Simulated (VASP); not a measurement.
# LuCuSe2 (alpha-NaFeO2 type (invented)) (R-3m) in VASP: single point with PBE

Aim: the single point of LuCuSe2 (alpha-NaFeO2 type (invented)) with PBE.

Program: VASP 6.6.1. These are calculated values, not measurements. Logs are shortened: lines on timing, memory, paths and dates and some standing lists are left out, and cuts for length are marked.

### 1 The cell of the first run

It takes space group R-3m (No. 166, trigonal). Conventional cell: a = 3.953 Å, b = 3.953 Å, c = 19.364 Å, α = 90.00°, β = 90.00°, γ = 120.00°. Cu (site symmetry -3m) has 6 Se at 2.79 to 2.80 Å within 3.7 Å. Within 3.7 Å of Lu (site symmetry -3m) lie 6 Se at 2.79 to 2.80 Å. Within 3.7 Å of Se (site symmetry 3m) lie 3 Cu at 2.79 to 2.80 Å and 3 Lu at 2.79 to 2.80 Å.

### 2 Single point, PBE

Input file INCAR:

```
PREC = Accurate
ENCUT = 520
EDIFF = 1E-6
ISMEAR = 0
SIGMA = 0.1
LREAL = F
LASPH = T
NELM = 60
ALGO = Normal
ISIF = 2
LWAVE = F
LCHARG = F
GGA = PE
NBANDS = 32
```

Input file KPOINTS:

```
Automatic mesh
0
Gamma
  6 6 6
```

Input file POSCAR:

```
LuCuSe2
1.0
    1.9763630000      1.1410540000      6.4547760000
   -1.9763630000      1.1410540000      6.4547760000
    0.0000000000     -2.2821080000      6.4547760000
Cu Lu Se
1 1 2
Direct
    1.0000000000      0.0000000000      0.0000000000
    0.5000000000      0.5000000000      0.5000000000
    0.2500000000      0.2500000000      0.2500000000
    0.7500000000      0.7500000000      0.7500000000
```

Potentials or basis: VASP PAW PBE potentials, release 64 (Cu, Lu, Se).

Command:

```bash
> cat potpaw_PBE.64/Cu/POTCAR potpaw_PBE.64/Lu/POTCAR potpaw_PBE.64/Se/POTCAR > POTCAR
> mpirun -np 1 vasp_std > vasp.out
```

OUTCAR:

```text
PREC = Accurate
   ENCUT = 520
   EDIFF = 1E-6
   ISMEAR = 0
   LREAL = F
   LASPH = T
   NELM = 60
   ISIF = 2
   GGA = PE

 ion  position               nearest neighbor table
   1  0.000  0.000  0.000-
   2  0.500  0.500  0.500-   3 2.79   3 2.79   4 2.79   4 2.79   3 2.80   4 2.80
   3  0.250  0.250  0.250-   2 2.79   2 2.79   2 2.80
   4  0.750  0.750  0.750-   2 2.79   2 2.79   2 2.80

  LATTYP: Found a trigonal (rhomboedric) cell.
 ALAT       =     6.8463236959
 COS(alpha) =     0.8333333432

  Lattice vectors:

 A1 = (   1.9763630000,   1.1410540000,   6.4547760000)
 A2 = (  -1.9763630000,   1.1410540000,   6.4547760000)
 A3 = (   0.0000000000,  -2.2821080000,   6.4547760000)

Analysis of symmetry for initial positions (statically):
=====================================================================
 Subroutine PRICEL returns:
 Original cell was already a primitive cell.

 Routine SETGRP: Setting up the symmetry group for a
 trigonal (rhombohedral) supercell.

 Subroutine GETGRP returns: Found 12 space group operations
 (whereof 12 operations were pure point group operations)
 out of a pool of 12 trial point group operations.

The static configuration has the point symmetry D_3d.

Analysis of symmetry for dynamics (positions and initial velocities):
=====================================================================
 Subroutine PRICEL returns:
 Original cell was already a primitive cell.

 Routine SETGRP: Setting up the symmetry group for a
 trigonal (rhombohedral) supercell.

 Subroutine GETGRP returns: Found 12 space group operations
 (whereof 12 operations were pure point group operations)
 out of a pool of 12 trial point group operations.

The dynamic configuration has the point symmetry D_3d.

 Subroutine INISYM returns: Found 12 space group operations
 (whereof 12 operations are pure point group operations),
 and found     1 'primitive' translations

----------------------------------------------------------------------------------------

                                     Primitive cell

  volume of cell :      87.3384

  direct lattice vectors                    reciprocal lattice vectors
     1.976363000  1.141054000  6.454776000     0.252989962  0.146063785  0.051641348
    -1.976363000  1.141054000  6.454776000    -0.252989962  0.146063785  0.051641348
     0.000000000 -2.282108000  6.454776000     0.000000000 -0.292127571  0.051641348

  length of vectors
     6.846323696  6.846323696  6.846323841     0.296657006  0.296657006  0.296656951

  position of ions in fractional coordinates (direct lattice)
     0.000000000  0.000000000  0.000000000
     0.500000000  0.500000000  0.500000000
     0.250000000  0.250000000  0.250000000
     0.750000000  0.750000000  0.750000000

  ion indices of the primitive-cell ions
   primitive index   ion index
                 1           1
                 2           2
                 3           3
                 4           4

----------------------------------------------------------------------------------------

 KPOINTS: Automatic mesh

Automatic generation of k-mesh.
 Grid dimensions read from file:
 generate k-points for:    6    6    6

 Generating k-lattice:

  Cartesian coordinates                     Fractional coordinates (reciprocal lattice)
     0.042164994  0.024343964  0.008606891     0.166666667 -0.000000000 -0.000000000
    -0.042164994  0.024343964  0.008606891    -0.000000000  0.166666667 -0.000000000
     0.000000000 -0.048687928  0.008606891    -0.000000000 -0.000000000  0.166666667

  Length of vectors
     0.049442834  0.049442834  0.049442825

  Shift w.r.t. Gamma in fractional coordinates (k-lattice)
     0.000000000  0.000000000  0.000000000

 Subroutine IBZKPT returns following result:
 ===========================================

 Found     32 irreducible k-points:

 Following reciprocal coordinates:
            Coordinates               Weight
  0.000000  0.000000  0.000000      1.000000
  0.166667 -0.000000 -0.000000      6.000000
  0.333333 -0.000000 -0.000000      6.000000
  0.500000 -0.000000 -0.000000      3.000000
  0.166667  0.166667 -0.000000      6.000000
  0.333333  0.166667 -0.000000     12.000000
[... 16 lines left out ...]
  0.500000  0.500000  0.166667      6.000000
 -0.333333  0.500000  0.166667     12.000000
 [... further k-points ...]
   k-points           NKPTS =     32   k-points in BZ     NKDIM =     32   number of bands    NBANDS=     32
   number of dos      NEDOS =    301   number of ions     NIONS =      4
   total plane-waves  NPLWV = 157464
   dimension x,y,z NGX =    54 NGY =   54 NGZ =   54
   dimension x,y,z NGXF=   108 NGYF=  108 NGZF=  108
   ions per type =               1   1   2
   NGX,Y,Z   is equivalent  to a cutoff of  13.11, 13.11, 13.11 a.u.
   NGXF,Y,Z  is equivalent  to a cutoff of  26.23, 26.23, 26.23 a.u.
 SYSTEM =  unknown system
   PREC   = accura    normal or accurate (medium, high low for compatibility)
   ISTART =      0    job   : 0-new  1-cont  2-samecut
   ICHARG =      2    charge: 1-file 2-atom 10-const
   ISPIN  =      1    spin polarized calculation?
   LNONCOLLINEAR =      F non collinear calculations
   LSORBIT =      F    spin-orbit coupling
   LASPH  =      T    aspherical Exc in radial PAW
   ENCUT  =  520.0 eV  38.22 Ry    6.18 a.u.  12.73 12.73 12.73*2*pi/ulx,y,z
   NELM   =     60;   NELMIN=  2; NELMDL= -5     # of ELM steps
   EDIFF  = 0.1E-05   stopping-criterion for ELM
   LREAL  =      F    real-space projection
   EDIFFG = 0.1E-04   stopping-criterion for IOM
   NSW    =      0    number of steps for IOM
   IBRION =     -1    ionic relax: 0-MD 1-quasi-New 2-CG
   NFREE  =      0    steps in history (QN), initial steepest desc. (CG)
   ISIF   =      2    stress and relaxation
   ISYM   =      2    0-nonsym 1-usesym 2-fastsym
   POTIM  = 0.5000    time-step for ionic-motion
   TEBEG  =    0.0;   TEEND  =   0.0 temperature during run
   PSTRESS=    0.0 pullay stress
   NELECT =      48.0000    total number of electrons
   NUPDOWN=      -1.0000    fix difference up-down
   EMIN   =  10.00;   EMAX   =-10.00  energy-range for DOS
   EFERMI =   0.00;   METHOD = LEGACY
   ISMEAR =     0;   SIGMA  =   0.10  broadening in eV -4-tet -1-fermi 0-gaus
   EFERMI_NEDOS =   21; number of points for ismear=-14 and -15
   IALGO  =     38    algorithm
   IMIX   =      4    mixing-type and parameters
     AMIX     =   0.40;   BMIX     =  1.00
     AMIX_MAG =   1.60;   BMIX_MAG =  1.00
  volume/ion in A,a.u.               =      21.83       147.35
  Fermi-wavevector in a.u.,A,eV,Ry     =   1.340973  2.534072 24.466124  1.798209
  Thomas-Fermi vector in A             =   2.469244
   LORBIT       =      0    0 simple, 1 ext, 2 COOP (PROOUT), +10 PAW based schemes
   GGA     = PE    functional components
   LHFCALC =     F    Hartree Fock is set to
   AEXX    =    0.0000 exact exchange contribution
   IVDW    =     0    specifies the selected vdW correction
   LEPSILON=     F    determine dielectric tensor
   LRPA    =     F    only Hartree local field effects (RPA)
 non-spin polarized calculation
 Gauss-broadening in eV      SIGMA  =   0.10
  energy-cutoff  :      520.00
  volume of cell :       87.34
 maximum number of plane-waves:      2413
 NGX is ok and might be reduce to    54
   NGX = 25   NGY = 25   NGZ = 25

 number of electron      47.9999997 magnetization

 Free energy of the ion-electron system (eV)
  ---------------------------------------------------
  ext. energy  EPLUGINS =         0.00000000
  ---------------------------------------------------
  free energy    TOTEN  =       -19.20860241 eV

  energy without entropy =      -19.20860241  energy(sigma->0) =      -19.20860241

 E-fermi :   4.4115     XC(G=0): -10.3653

 val. band max:        3.9226750943   @ k =   0.5000   0.5000   0.5000
 cond. band min:       4.8239170979   @ k =   0.5000   0.5000  -0.0000
 fundamental gap:      0.9012420037
 Fermi energy:         4.4114935537

 k-point     1 :       0.0000    0.0000    0.0000
  band No.  band energies     occupation
      1     -52.5633      2.00000
      2     -23.2939      2.00000
      3     -23.2025      2.00000
      4     -23.2025      2.00000
      5      -9.7947      2.00000
      6      -8.6782      2.00000
[... 24 lines left out ...]
     31       8.9121      0.00000
     32      10.1683      0.00000

 k-point     2 :       0.1667   -0.0000   -0.0000
  band No.  band energies     occupation
      1     -52.5625      2.00000
      2     -23.2866      2.00000
      3     -23.2344      2.00000
      4     -23.2094      2.00000
      5      -9.5758      2.00000
      6      -8.6788      2.00000
[... 24 lines left out ...]
     31       8.5740      0.00000
     32      10.6080      0.00000

 k-point     3 :       0.3333   -0.0000   -0.0000
  band No.  band energies     occupation
      1     -52.5610      2.00000
      2     -23.2981      2.00000
      3     -23.2711      2.00000
      4     -23.2233      2.00000
      5      -9.1049      2.00000
      6      -8.6522      2.00000
[... 24 lines left out ...]
     31       9.9577      0.00000
     32      10.3409      0.00000

 k-point     4 :       0.5000   -0.0000   -0.0000
  band No.  band energies     occupation
      1     -52.5602      2.00000
      2     -23.3288      2.00000
      3     -23.2639      2.00000
      4     -23.2302      2.00000
      5      -8.8775      2.00000
      6      -8.5920      2.00000
[... 24 lines left out ...]
     31       9.0308      0.00000
     32       9.6708      0.00000

 k-point     5 :       0.1667    0.1667   -0.0000
  band No.  band energies     occupation
      1     -52.5625      2.00000
      2     -23.2866      2.00000
      3     -23.2344      2.00000
      4     -23.2094      2.00000
      5      -9.5552      2.00000
      6      -8.7078      2.00000
[... 584 lines left out ...]
     31       9.4903      0.00000
     32      10.6056      0.00000

 k-point    22 :      -0.1667    0.3333    0.1667
  band No.  band energies     occupation
      1     -52.5602      2.00000
      2     -23.3121      2.00000
      3     -23.2644      2.00000
      4     -23.2467      2.00000
      5      -8.7993      2.00000
      6      -8.6775      2.00000
[... 24 lines left out ...]
     31      10.3548      0.00000
     32      11.0224      0.00000

 k-point    23 :       0.5000    0.5000    0.1667
  band No.  band energies     occupation
      1     -52.5610      2.00000
      2     -23.2980      2.00000
      3     -23.2712      2.00000
      4     -23.2233      2.00000
      5      -8.8980      2.00000
      6      -8.8695      2.00000
[... 24 lines left out ...]
     31       9.2351      0.00000
     32      11.1947      0.00000

 k-point    24 :      -0.3333    0.5000    0.1667
  band No.  band energies     occupation
      1     -52.5602      2.00000
      2     -23.3121      2.00000
      3     -23.2645      2.00000
      4     -23.2467      2.00000
      5      -8.7843      2.00000
      6      -8.6857      2.00000
[... 24 lines left out ...]
     31       9.3018      0.00000
     32      10.6278      0.00000

 [... further k-points ...]

------------------------ aborting loop because EDIFF is reached ----------------------------------------

  FORCE on cell =-STRESS in cart. coord.  units (eV):
  Direction    XX          YY          ZZ          XY          YZ          ZX
  --------------------------------------------------------------------------------------
  -------------------------------------------------------------------------------------
  Total        0.5451839      0.5451842     -1.0810763      0.0000000      0.0000000      0.0000000
  in kB       10.0011120     10.0011171    -19.8317753      0.0000000      0.0000000      0.0000000
  external PRESSURE =       0.0568179 kB  Pullay stress =       0.0000000 kB

 VOLUME and BASIS-vectors are now :
 -----------------------------------------------------------------------------
  energy-cutoff  :      520.00
  volume of cell :       87.34
      direct lattice vectors                 reciprocal lattice vectors
     1.976363000  1.141054000  6.454776000     0.252989962  0.146063785  0.051641348
    -1.976363000  1.141054000  6.454776000    -0.252989962  0.146063785  0.051641348
     0.000000000 -2.282108000  6.454776000     0.000000000 -0.292127571  0.051641348

 POSITION                                       TOTAL-FORCE (eV/Angst)
 -----------------------------------------------------------------------------------
      0.00000      0.00000      0.00000         0.000000     -0.000000      0.000000
      0.00000      0.00000      9.68216        -0.000000     -0.000000     -0.000000
      0.00000      0.00000      4.84108         0.000000      0.000000      0.618928
      0.00000      0.00000     14.52325         0.000000      0.000000     -0.618928
 -----------------------------------------------------------------------------------
    total drift:                                0.000000     -0.000000      0.000000

  FREE ENERGIE OF THE ION-ELECTRON SYSTEM (eV)
  ---------------------------------------------------
  free  energy   TOTEN  =       -19.2086024069 eV

  energy  without entropy=      -19.2086024068  energy(sigma->0) =      -19.20860241
```

Wall time 4.7 min (1 thread of AMD EPYC 7R13 (Zen 3), shared host); peak memory 0.43 GiB.

Results:

- Free energy: -19.2086 eV
- Pressure: 0.0 GPa
- Largest force: 0.619 eV/Å
- Band gap on the k mesh: 0.90 eV (least direct gap 1.40 eV)

Forces in eV/Å, atoms in the order of the input:
```
Cu   0.000  0.000  0.000
Lu   0.000  0.000  0.000
Se   0.000  0.000  0.619
Se   0.000  0.000 -0.619
```

Levels at points of the mesh, in eV from the valence-band top:
| k point | band 22 | band 23 | band 24 | band 25 | band 26 | band 27 |
| --- | --- | --- | --- | --- | --- | --- |
| (0.00, 0.00, 0.00) | -1.00 | -0.98 | -0.98 | 1.26 | 2.37 | 2.37 |
| (0.50, 0.00, 0.00) | -1.18 | -0.57 | -0.39 | 1.29 | 2.96 | 3.96 |
| (0.50, 0.50, 0.00) | -1.20 | -0.78 | -0.50 | 0.90 | 1.42 | 3.33 |
| (0.50, 0.50, 0.50) | -1.34 | 0.00 | 0.00 | 1.99 | 2.30 | 2.30 |

Caveat: spin-orbit coupling is left out, which moves the levels of the heavy elements.
